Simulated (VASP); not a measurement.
Method: PBE GGA with D3 dispersion (Becke-Johnson damping), VASP's PBE PAW potentials (set 64) (plane waves; VASP).

A VASP calculation is set up with these files.

File KPOINTS:
```
Regular mesh
0
Gamma
 12 12 1
0 0 0
```

POSCAR:
```
BN bilayer
1
    2.6085126258     0.0000000000     0.0000000000
   -1.3042563129     2.2590386092     0.0000000000
    0.0000000000     0.0000000000    19.2655447973
B N
2 2
Direct
  0.6666670000   0.3333330000   0.4139105422
  0.3333330000   0.6666670000   0.5860894578
  0.3333330000   0.6666670000   0.4137975857
  0.6666670000   0.3333330000   0.5862024143
```

### INCAR
```
ALGO  =  Normal
EDIFF  =  1E-6
EDIFFG  =  -0.02
ENCUT  =  520
GGA  =  PE
IBRION  =  2
ISIF  =  2
ISMEAR  =  0
IVDW  =  12
LASPH  =  T
LCHARG  =  F
LREAL  =  F
LWAVE  =  F
NELM  =  100
NSW  =  30
PREC  =  Accurate
SIGMA  =  0.05
SYSTEM  =  BN bilayer
```

POTCAR, in this order: B N (PBE.64 set). Program: vasp_std.

Output

File OUTCAR:
```
 ion  position               nearest neighbor table
   1  0.667  0.333  0.414-   3 1.51   3 1.51   3 1.51
   2  0.333  0.667  0.586-   4 1.51   4 1.51   4 1.51
   3  0.333  0.667  0.414-   1 1.51   1 1.51   1 1.51
   4  0.667  0.333  0.586-   2 1.51   2 1.51   2 1.51
  LATTYP: Found a hexagonal cell.
 ALAT       =     2.6085126258
 C/A-ratio  =     7.3856436832
 Subroutine PRICEL returns:
 Original cell was already a primitive cell.
 Subroutine GETGRP returns: Found 12 space group operations
The static configuration has the point symmetry D_3d.
The dynamic configuration has the point symmetry D_3d.
 Subroutine INISYM returns: Found 12 space group operations
 Subroutine IBZKPT returns following result:
 Found     19 irreducible k-points:

 Following reciprocal coordinates:
            Coordinates               Weight
  0.000000  0.000000  0.000000      1.000000
  0.083333  0.000000  0.000000      6.000000
  0.166667 -0.000000  0.000000      6.000000
  0.250000  0.000000  0.000000      6.000000
  0.333333 -0.000000  0.000000      6.000000
  0.416667  0.000000  0.000000      6.000000
...
```

### OSZICAR
```
       N       E                     dE             d eps       ncg     rms          rms(c)
DAV:   1     0.121903966794E+03    0.12190E+03   -0.65899E+03   456   0.105E+03
DAV:   2    -0.225862054655E+02   -0.14449E+03   -0.13180E+03   744   0.226E+02
DAV:   3    -0.374528547306E+02   -0.14867E+02   -0.14754E+02   604   0.901E+01
DAV:   4    -0.378236722877E+02   -0.37082E+00   -0.36987E+00   580   0.168E+01
DAV:   5    -0.378326799992E+02   -0.90077E-02   -0.90054E-02   588   0.238E+00    0.103E+01
DAV:   6    -0.351473792975E+02    0.26853E+01   -0.79284E+00   552   0.223E+01    0.451E+00
DAV:   7    -0.349741385443E+02    0.17324E+00   -0.45908E-01   596   0.537E+00    0.293E+00
DAV:   8    -0.348725401800E+02    0.10160E+00   -0.33475E-01   584   0.418E+00    0.569E-01
DAV:   9    -0.348653808842E+02    0.71593E-02   -0.22424E-02   564   0.124E+00    0.182E-01
DAV:  10    -0.348622787575E+02    0.31021E-02   -0.38819E-03   596   0.454E-01    0.831E-02
DAV:  11    -0.348609643876E+02    0.13144E-02   -0.19790E-03   568   0.351E-01    0.735E-02
DAV:  12    -0.348613342423E+02   -0.36985E-03   -0.87139E-04   528   0.205E-01    0.208E-02
DAV:  13    -0.348617750121E+02   -0.44077E-03   -0.10589E-04   512   0.779E-02    0.165E-02
DAV:  14    -0.348619460291E+02   -0.17102E-03   -0.39563E-05   540   0.408E-02    0.525E-03
DAV:  15    -0.348620930730E+02   -0.14704E-03   -0.10354E-05   532   0.177E-02    0.337E-03
DAV:  16    -0.348622309999E+02   -0.13793E-03   -0.21516E-05   524   0.225E-02    0.435E-03
DAV:  17    -0.348622822136E+02   -0.51214E-04   -0.42925E-06   548   0.143E-02    0.145E-03
DAV:  18    -0.348622965699E+02   -0.14356E-04   -0.52408E-07   424   0.532E-03    0.646E-04
DAV:  19    -0.348623040918E+02   -0.75218E-05   -0.36968E-07   400   0.294E-03    0.465E-04
DAV:  20    -0.348623051559E+02   -0.10641E-05   -0.48738E-08   412   0.160E-03    0.162E-04
DAV:  21    -0.348623053917E+02   -0.23585E-06   -0.12621E-08   348   0.706E-04
   1 F= -.35254779E+02 E0= -.35254779E+02  d E =-.352548E+02
```

OUTCAR:
```
------------------------ aborting loop because EDIFF is reached ----------------------------------------
 Edisp (eV)   -0.39247
  FORCE on cell =-STRESS in cart. coord.  units (eV):
  Direction    XX          YY          ZZ          XY          YZ          ZX
  --------------------------------------------------------------------------------------
  Total      -8.65260    -8.65260     0.00813     0.00000     0.00000     0.00000
  in kB    -122.11222  -122.11227     0.11479     0.00000     0.00000     0.00000
  external pressure =      -81.37 kB  Pullay stress =        0.00 kB
  volume of cell :      113.53
      direct lattice vectors                 reciprocal lattice vectors
     2.608512626  0.000000000  0.000000000     0.383360230  0.221333092  0.000000000
    -1.304256313  2.259038609  0.000000000     0.000000000  0.442666184  0.000000000
     0.000000000  0.000000000 19.265544797     0.000000000  0.000000000  0.051906137
 POSITION                                       TOTAL-FORCE (eV/Angst)
 -----------------------------------------------------------------------------------
      1.30426      0.75301      7.97421         0.000000      0.000000     -0.009207
     -0.00000      1.50603     11.29133         0.000000      0.000000      0.009207
     -0.00000      1.50603      7.97204        -0.000000      0.000000     -0.003782
      1.30426      0.75301     11.29351        -0.000000     -0.000000      0.003782
 -----------------------------------------------------------------------------------
    total drift:                               -0.000000      0.000000      0.000000
  FREE ENERGIE OF THE ION-ELECTRON SYSTEM (eV)
  ---------------------------------------------------
  free  energy   TOTEN  =       -35.2547789601 eV

  energy  without entropy=      -35.2547789601  energy(sigma->0) =      -35.25477896

 reached required accuracy - stopping structural energy minimisation
```
(Selected blocks of OUTCAR.)

OUTCAR:
```
 val. band max:       -3.3404958664   @ k =   0.3333   0.3333   0.0000

 cond. band min:       0.9272603290   @ k =   0.5000   0.0000   0.0000


 Fermi energy:        -3.0670027838

 k-point     1 :       0.0000    0.0000    0.0000
  band No.  band energies     occupation
      1     -20.3452      2.00000
      2     -20.1914      2.00000
      3      -8.4873      2.00000
      4      -7.3985      2.00000
      5      -4.7754      2.00000
      6      -4.7753      2.00000
      7      -4.7523      2.00000
      8      -4.7522      2.00000
      9       1.5560      0.00000
     10       2.1273      0.00000
     11       2.9015      0.00000
     12       4.1194      0.00000

 k-point     2 :       0.0833    0.0000    0.0000
  band No.  band energies     occupation
      1     -20.2223      2.00000
      2     -20.0709      2.00000
      3      -8.3219      2.00000
      4      -7.2433      2.00000
      5      -5.3074      2.00000
      6      -5.2876      2.00000
      7      -5.0036      2.00000
      8      -4.9781      2.00000
      9       1.7830      0.00000
     10       2.3259      0.00000
     11       3.1122      0.00000
     12       4.3064      0.00000

 k-point     3 :       0.1667   -0.0000    0.0000
  band No.  band energies     occupation
      1     -19.8613      2.00000
      2     -19.7171      2.00000
      3      -7.8353      2.00000
      4      -6.8209      2.00000
      5      -6.6168      2.00000
      6      -6.5988      2.00000
      7      -5.5620      2.00000
      8      -5.5318      2.00000
      9       2.4051      0.00000
     10       2.8921      0.00000
     11       3.7196      0.00000
     12       4.7180      0.00000

 k-point     4 :       0.2500    0.0000    0.0000
  band No.  band energies     occupation
      1     -19.2899      2.00000
      2     -19.1588      2.00000
      3      -8.3137      2.00000
      4      -8.2798      2.00000
      5      -7.0352      2.00000
      6      -6.2128      2.00000
...
```

The cell holds a wide vacuum, so values per volume refer to the whole cell.

The cell is a sheet with vacuum, built from a generated structure.
